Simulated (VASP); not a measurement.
BeCdO2:

```
CELL_PARAMETERS angstrom
3.75952 0.00000 0.00000
0.00000 3.75952 0.00000
0.00000 0.00000 3.09772
ATOMIC_POSITIONS crystal
Be 0.50000 0.50000 0.50000
Cd 0.00000 0.00000 0.00000
O 0.00000 0.50000 0.00000
O 0.50000 0.00000 0.00000
```

The cell was built by a generator and needn't be a form met in nature.

* Program: VASP 6.6.1
* Task: relaxation of cell and atoms
* Functional: PBE
* Potentials or basis: VASP PAW PBE potentials, release 64 (Be, Cd, O)
* Cutoff: 520 eV
* k mesh: 4 × 4 × 5
* Occupations: gaussian, width 0.15 eV
* Spin: no spin polarisation

At the start: pressure 50.7 GPa; volume 10.95 Å³/atom.

Where does the relaxation end?

Over 8 steps the energy falls by 602.6 meV/atom and the volume is 12.35 Å³/atom (+12.8 %); space group P4/mmm (No. 123, to 0.05 Å).

Step by step:
| step | energy change (eV) | largest force (eV/Å) | pressure (GPa) | volume (Å³) |
| --- | --- | --- | --- | --- |
| 1 | 0.0000 | 0.0000 | 50.68 | 43.78 |
| 2 | 0.1555 | 0.0000 | -27.06 | 67.70 |
| 3 | -2.2762 | 0.0000 | -6.73 | 53.93 |
| 4 | -2.2873 | 0.0000 | -5.24 | 53.32 |
| 5 | -2.2875 | 0.0000 | -3.76 | 52.95 |
| 6 | -2.3874 | 0.0000 | -2.27 | 50.92 |
| 7 | -2.4097 | 0.0000 | -0.52 | 49.23 |
| 8 | -2.4105 | 0.0000 | -0.35 | 49.41 |

Final structure:
```
Be Cd O
1.0
     4.17250    0.00000    0.00000
     0.00000    4.17250    0.00000
     0.00000    0.00000    2.83790
Be Cd O
1 1 2
Direct
  0.50000 0.50000 0.50000
  0.00000 0.00000 0.00000
  0.00000 0.50000 0.00000
  0.50000 0.00000 0.00000
```

Caveat: the k mesh is coarse (spacing up to 0.42 Å⁻¹), so the values aren't converged; the relaxation stopped at a loose force limit of 0.08 eV/Å, so its end isn't a converged minimum.

The PBE cell relaxation behind this (4 atoms in its input) took 22 s of wall time on 4 MPI ranks of Intel Xeon Platinum 8488C (Sapphire Rapids). Launch command: `mpirun -np 4 vasp_std > vasp.out`. The host was shared with other jobs.
